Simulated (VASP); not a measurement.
Consider the following.

```
CELL_PARAMETERS angstrom
      4.65066     0.00000     0.00000
      0.00000     2.93389     0.00000
      0.00000     0.00000    25.08139
ATOMIC_POSITIONS crystal
  Ti 0.25000 0.50000 0.36701
  Ti 0.75000 0.00000 0.33413
  Ti 0.25000 0.00000 0.46711
  Ti 0.75000 0.50000 0.43111
  Ti 0.25000 0.50000 0.56889
  Ti 0.75000 0.00000 0.53289
  Ti 0.25000 0.00000 0.66587
  Ti 0.75000 0.50000 0.63299
```

Computed with PBE GGA, VASP's PBE PAW potentials (set 64) (plane waves; VASP). Numerical set-up: PREC = Normal, 400 eV cut-off, 6×9×1 Γ-centred mesh, first-order Methfessel-Paxton smearing of 0.10 eV, potentials Ti_sv.

**Question.** Estimate the energy per atom (σ→0), band gap (on the k-mesh) with the smallest direct gap where there is one.

**Answer.** 
| Property | Value |
|---|---|
| band gap (on the k-mesh) | none (metal, semimetal or under 0.01 eV) |
| energy per atom (σ→0) | -7394 meV/atom |

Total energies compare only between runs with the same potentials, cut-off and functional.

The cell is a thin slab with vacuum, built from Ti (hcp): (100) face.
